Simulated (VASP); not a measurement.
Ca2TlBi (a cell with a defect): density of states with PBE

Crystal: Ca2TlBi (a cell with a defect).

```xyz
4
Lattice="7.7205 0.0073 -0.0025 0.0037 3.8471 0.0028 -0.0013 0.0028 3.8593" Properties=species:S:1:pos:R:3 pbc="T T T"
Bi    0.0424    3.7065    3.7354
Tl    3.8261    3.8391    3.8336
Ca    1.9358    1.8627    1.9615
Ca    5.7958    1.9244    2.0495
```

The cell was built by a generator and needn't be a form met in nature.

* Program: VASP 6.6.1
* Task: density of states
* Functional: PBE
* Potentials or basis: VASP PAW PBE potentials, release 64 (Bi_d, Tl_d, Ca_sv)
* Cutoff: 520 eV
* k mesh: 3 × 5 × 5, shifted
* Occupations: fermi-dirac, width 0.1 eV
* Spin: no spin polarisation
* Dipole correction: no
* k mesh for the DOS: 5 × 8 × 8
* Occupations for the DOS: tetrahedron
* Further INCAR settings: ALGO = Fast; EDIFF = 1e-06

```yaml
Valence_electrons_inside_the_program's_atomic_spheres: Bi 12.96; Tl 11.29; Ca 8.16, 8.15
```

Levels at points of the mesh, in eV from the Fermi level:
```tsv
k point	band 20	band 21	band 22	band 23	band 24	band 25	band 26	band 27	band 28
(0.00, 0.00, 0.00)	-7.57	-4.22	0.14	0.22	1.03	1.08	1.40	1.68	2.32
(0.00, 0.50, 0.00)	-6.35	-4.37	-2.52	-2.05	0.43	0.62	1.10	1.42	2.97
(0.00, 0.00, 0.50)	-6.37	-4.32	-2.56	-1.98	0.48	0.58	1.08	1.42	2.92
(0.00, 0.50, 0.50)	-5.16	-3.15	-3.07	-2.44	-1.46	-1.35	0.48	2.51	2.75
```

States per cell in windows of 1 eV (zero at the Fermi level; states under -8 eV left out):
```
from (eV)  total  Bi1_p  Ca4_d  Ca3_d  Tl2_s  Tl2_p  Ca3_p
     -8.0   0.55   0.00   0.00   0.00   0.26   0.00   0.00
     -7.0   1.13   0.01   0.01   0.01   0.58   0.01   0.01
     -6.0   0.32   0.00   0.00   0.00   0.18   0.00   0.00
     -5.0   0.09   0.02   0.00   0.00   0.00   0.00   0.00
     -4.0   1.53   0.39   0.02   0.02   0.01   0.03   0.01
     -3.0   2.16   0.50   0.05   0.05   0.03   0.11   0.02
     -2.0   2.16   0.36   0.07   0.08   0.02   0.21   0.02
     -1.0   2.04   0.30   0.11   0.11   0.03   0.21   0.02
      0.0   2.39   0.29   0.20   0.20   0.03   0.23   0.02
      1.0   4.30   0.11   0.76   0.73   0.03   0.21   0.03
      2.0   1.33   0.02   0.26   0.25   0.00   0.08   0.01
      3.0   0.00   0.00   0.00   0.00   0.00   0.00   0.00
      4.0   0.00   0.00   0.00   0.00   0.00   0.00   0.00
```

Run time: 13 min on 1 thread of AMD EPYC 9R45 96-Core Processor (Zen 5), on a shared host, peak memory 0.6 GiB.

Caveat: spin-orbit coupling is left out, which moves the levels of the heavy elements.
